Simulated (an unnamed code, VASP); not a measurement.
# ZrGe in two plane-wave programs, part 2 of 2

One calculation is typed for both programs; each brings its own data sets. How far apart do they land? The cell is generated by rule, not measured, and may not be a known phase. The cell is taken from a series of runs on this material, whose earlier steps may have relaxed, scaled, displaced or heated it; both programs get it as it stands.

VASP 6.6.1 and the unnamed code.

So far. Step 5 (VASP: single point, LDA, pair 2): The run ends at a pressure of -5.49 GPa, with forces up to 0.32 eV/Å.

The structure was built from a prototype and need not be the compound's stable phase.

## 6. The unnamed code: single point, LDA, pair 2

Level of this step: the unnamed code beside VASP: Kohn-Sham DFT, plane waves, LDA (unnamed code).

The same cell, functional (in two slightly different forms), mesh and smearing now go to the unnamed code, which takes its cutoff from its data sets.

The cell is taken from a series of runs on this material, whose earlier steps may have relaxed, scaled, displaced or heated it; both programs get it as it stands.

Input file input.yaml:

```yaml
crystal:
  lattice:
    - [0.0, 0.0, -5.9985101266]
    - [5.9985101266, 0.0, 0.0]
    - [2.9992550633, -5.9985101266, -2.9992550633]
  atoms:
    - { symbol: Zr, position: [0.6999875813, 0.1999875813, 0.6000248374] }
    - { symbol: Zr, position: [0.3000124187, 0.8000124187, 0.3999751626] }
    - { symbol: Zr, position: [0.5, 0.5, 0.0] }
    - { symbol: Zr, position: [0.0, 0.0, 0.0] }
    - { symbol: Ge, position: [0.6842765241, 0.5657234759, 0.25] }
    - { symbol: Ge, position: [0.0657234759, 0.1842765241, 0.25] }
    - { symbol: Ge, position: [0.3157234759, 0.8157234759, 0.75] }
    - { symbol: Ge, position: [0.9342765241, 0.4342765241, 0.75] }
kpoints:
  mp_grid: { grid: [8, 8, 8] }
hamiltonian:
  xc: lda
scf:
  occupations: { method: gaussian, width: 0.1 }
output:
  forces: true
  stress: true
  eigenvalues: true
```

Launch:

```bash
> dft run input.yaml --threads 4 --pin off --max-ram 7168MiB --backend cpu --events-out ev --progress --plain --runs-dir out
```

Numbers of over 12 decimals in the logs are rounded to 6 here.

The log of the run:

```text
[...]
Crystal: 8 atoms, lattice volume = 215.839 Å³
Basis set: ecut = 420 eV, 4197 PW (Γ)
Bands: 63, of which v1, the nominal top of the filled ones, is band 52 counted from 1 (51 counted from 0)
Symmetry: 8 space group operations
[...]
k-points: 59 of 512 (time reversal used)
[...]
k-point 0: bands = [... 48 lower, 7.6831, 7.6831, 8.0213, 8.3884, 8.3884, 8.5818, 9.2612, 9.2612, ... 7 higher]
  k-point 1: bands = [... 48 lower, 7.6512, 7.6512, 8.1456, 8.3658, 8.3658, 8.6736, 9.2528, 9.2528, ... 7 higher]
  k-point 2: bands = [... 48 lower, 7.5567, 7.8193, 8.3306, 8.3306, 8.4594, 8.8198, 9.2381, 9.2381, ... 7 higher]
  k-point 58: bands = [... 48 lower, 7.3276, 7.7224, 7.9235, 7.9235, 9.2618, 9.3959, 9.3959, 9.4072, ... 7 higher]
[key lines of the parts left out:]
SCF converged after 8 iterations
Free energy (F): -33170.288943 eV
Fermi energy:    8.391435 eV
P = ⅓ Tr σ = -5.5652 GPa (-55.652 kbar)
```

Elapsed: 18 s, on 4 threads of Arm Neoverse V1, shared host; peak memory 0.91 GiB.

The run ends at a pressure of -5.57 GPa, with forces up to 0.32 eV/Å.

## 7. Side by side

Both answers:

```
      quantity  unnamed  VASP  difference
pressure (GPa)   -5.57  -5.49       -0.07
```

Forces (eV/Å; atoms numbered as in POSCAR):

```
atom         unnamed x, y, z            VASP x, y, z
 Zr1    0.000, -0.130, 0.000    0.000, -0.142, 0.000
 Zr2     0.000, 0.130, 0.000     0.000, 0.142, 0.000
 Zr3     0.000, 0.000, 0.000     0.000, 0.000, 0.000
 Zr4     0.000, 0.000, 0.000     0.000, 0.000, 0.000
 Ge5    0.210, -0.132, 0.210    0.207, -0.135, 0.207
 Ge6  -0.210, -0.132, -0.210  -0.207, -0.135, -0.207
 Ge7    0.210, 0.132, -0.210    0.207, 0.135, -0.207
 Ge8    -0.210, 0.132, 0.210    -0.207, 0.135, 0.207
```

The forces differ by 3.8 meV/Å r.m.s., which is 2.7 % of the r.m.s. force of 0.138 eV/Å (both taken over all components).

## 8. The unnamed code: single point, LDA, pair 3

With cell and atoms fixed, the geometry can't cause a difference; cores, projectors, grids and the points listed under the comparison can.

The cell is taken from a series of runs on this material, whose earlier steps may have relaxed, scaled, displaced or heated it; both programs get it as it stands.

input.yaml, the sections that differ from step 6:

```yaml
crystal:
  lattice:
    - [0.0, 0.0, -5.9985101266]
    - [5.9985101266, 0.0, 0.0]
    - [2.9992550633, -5.9985101266, -2.9992550633]
  atoms:
    - { symbol: Zr, position: [0.7532302851, 0.2532302851, 0.5] }
    - { symbol: Zr, position: [0.2467697149, 0.7467697149, 0.5] }
    - { symbol: Zr, position: [0.4967697149, 0.5032302851, 0.0] }
    - { symbol: Zr, position: [0.0032302851, -0.0032302851, 0.0] }
    - { symbol: Ge, position: [0.625, 0.625, 0.25] }
    - { symbol: Ge, position: [0.125, 0.125, 0.25] }
    - { symbol: Ge, position: [0.3783341612, 0.8783341612, 0.7433316775] }
    - { symbol: Ge, position: [0.8716658388, 0.3716658388, 0.7566683225] }
# kpoints, hamiltonian, scf, output: as in step 6
```

The log of the run:

```text
[...]
Crystal: 8 atoms, lattice volume = 215.839 Å³
Basis set: ecut = 420 eV, 4197 PW (Γ)
Bands: 63, of which v1, the nominal top of the filled ones, is band 52 counted from 1 (51 counted from 0)
Symmetry: 8 space group operations
[...]
k-points: 59 of 512 (time reversal used)
[...]
k-point 0: bands = [... 48 lower, 8.0967, 8.1007, 8.1856, 8.1856, 8.2124, 8.2594, 8.2823, 9.5719, ... 7 higher]
  k-point 1: bands = [... 48 lower, 8.0676, 8.0676, 8.1128, 8.1170, 8.2034, 8.2513, 8.2750, 9.4926, ... 7 higher]
  k-point 2: bands = [... 48 lower, 7.8001, 7.8001, 8.1523, 8.1565, 8.2083, 8.2331, 8.2886, 9.2744, ... 7 higher]
  k-point 58: bands = [... 48 lower, 7.1361, 7.1557, 7.1557, 7.1711, 9.5846, 9.5954, 9.5954, 9.6230, ... 7 higher]
[key lines of the parts left out:]
SCF converged after 8 iterations
Free energy (F): -33170.414289 eV
Fermi energy:    8.190404 eV
P = ⅓ Tr σ = -0.0270 GPa (-0.270 kbar)
```

Run time: 18 s. Hardware: 4 threads of Arm Neoverse V1, shared host; peak memory 0.91 GiB.

The run ends at a pressure of -0.03 GPa, with forces up to 0.011 eV/Å.

## 9. VASP: single point, LDA, pair 3

The same cell, functional (in two slightly different forms), mesh and smearing now go to VASP, with its own data sets.

Input file INCAR:

```
SYSTEM = ZrGe
PREC = Accurate
ENCUT = 500
EDIFF = 1E-06
NELM = 120
ISMEAR = 0
SIGMA = 0.1
LREAL = .FALSE.
ALGO = Normal
GGA = PW92
NBANDS = 64
LASPH = .TRUE.
LORBIT = 11
LWAVE = .FALSE.
LCHARG = .FALSE.
ISIF = 2
GGA_COMPAT = .FALSE.
KPAR = 2
```

Input file POSCAR:

```
ZrGe
1.0
    0.0000000000      0.0000000000     -5.9985101266
    5.9985101266      0.0000000000      0.0000000000
    2.9992550633     -5.9985101266     -2.9992550633
Zr Ge
4 4
Direct
    0.7532302851      0.2532302851      0.5000000000
    0.2467697149      0.7467697149      0.5000000000
    0.4967697149      0.5032302851      0.0000000000
    0.0032302851      0.9967697149      0.0000000000
    0.6250000000      0.6250000000      0.2500000000
    0.1250000000      0.1250000000      0.2500000000
    0.3783341613      0.8783341612      0.7433316775
    0.8716658388      0.3716658387      0.7566683225
```

Input file KPOINTS:

```
Automatic mesh
0
Gamma
8 8 8
0 0 0
```

Potentials, in the order of the species: Zr_sv and Ge_d (LDA family, release 64).

Launch:

```bash
> mpirun -np 2 vasp_std
```

The log of the run:

```text
[... set-up lines as in an earlier step ...]
 entering main loop
       N       E                     dE             d eps       ncg     rms          rms(c)
DAV:   1     0.156118878130E+04    0.15612E+04   -0.46929E+04 10216   0.323E+03
DAV:   2     0.250333299575E+03   -0.13109E+04   -0.12559E+04  7792   0.108E+03
DAV:   3    -0.255961843790E+02   -0.27593E+03   -0.26717E+03  8760   0.266E+02
DAV:   4    -0.589909410230E+02   -0.33395E+02   -0.32922E+02 11040   0.943E+01
[...]
DAV:  13    -0.555758058185E+02   -0.83782E-05   -0.14525E-04 11048   0.149E-01    0.985E-03
DAV:  14    -0.555758077103E+02   -0.18918E-05   -0.44618E-05  8920   0.658E-02    0.485E-03
DAV:  15    -0.555758071706E+02    0.53975E-06   -0.76111E-06  6936   0.535E-02
   1 F= -.55575807E+02 E0= -.55567544E+02  d E =-.165268E-01
```

OUTCAR, selected parts (step 9):

```text
  Total        0.1522900      0.1837651      0.1522900      0.0000000      0.0000000     -0.0000000
  in kB        1.1304513      1.3640909      1.1304513      0.0000000      0.0000000     -0.0000000
  external PRESSURE =       1.2083312 kB  Pullay stress =       0.0000000 kB

 POSITION                                       TOTAL-FORCE (eV/Angst)
 -----------------------------------------------------------------------------------
      3.01863     -2.99926     -6.01789         0.006876     -0.001782     -0.006876
      5.97913     -2.99926     -2.97988        -0.006876     -0.001782      0.006876
      3.01863      0.00000     -2.97988         0.006876      0.001782      0.006876
      5.97913      0.00000     -0.01938        -0.006876      0.001782     -0.006876
      4.49888     -1.49963     -4.49888         0.000000     -0.000000     -0.000000
      1.49963     -1.49963     -1.49963         0.000000     -0.000000     -0.000000
      7.49814     -4.45888     -4.49888         0.000000      0.012050     -0.000000
      4.49888     -4.53888     -7.49814         0.000000     -0.012050     -0.000000
 -----------------------------------------------------------------------------------
    total drift:                                0.000004      0.000007     -0.000004

  FREE ENERGIE OF THE ION-ELECTRON SYSTEM (eV)
  ---------------------------------------------------
  free  energy   TOTEN  =       -55.5758071706 eV

  energy  without entropy=      -55.5592803573  energy(sigma->0) =      -55.56754376

[... 2 parts as in an earlier step ...]

[... 1 further part left out ...]
[key lines of the parts left out:]
E-fermi :   4.5875
```

The run ends at a pressure of 0.12 GPa, with forces up to 0.012 eV/Å.

## 10. Side by side

Compared:

```
      quantity  unnamed  VASP  difference
pressure (GPa)   -0.03  0.12       -0.15
```

## 11. What came out

```
r.m.s. force difference (single point, LDA, pair 1) : 4.0 meV/Å
r.m.s. force difference (single point, LDA, pair 2) : 3.8 meV/Å
difference in pressure (single point, LDA, pair 3)  : -0.15 GPa
```

What this shows: The r.m.s. force difference is 4.0 meV/Å (single point, LDA, pair 1), within the 12 meV/Å picked in this series as the mark of a large difference. 3 further pairs of this series are not shown here. How closely two codes agree says nothing of how well the functional describes the real material.

[Lines on the potential files, build, host, timing and source positions are cut from VASP's logs without a mark.]

[Logs are printed without paths, hosts, clocks, repeated set-up lines and the standing remarks that a program may print on its own settings, such as how far it seeks lower states.]

[Hosts, paths, dates, database ids (printed as entryN), source tags and the programs' standing remarks are cut or masked in the printed files.]

[VASP runs that did not converge can be left out without a line of their own.]
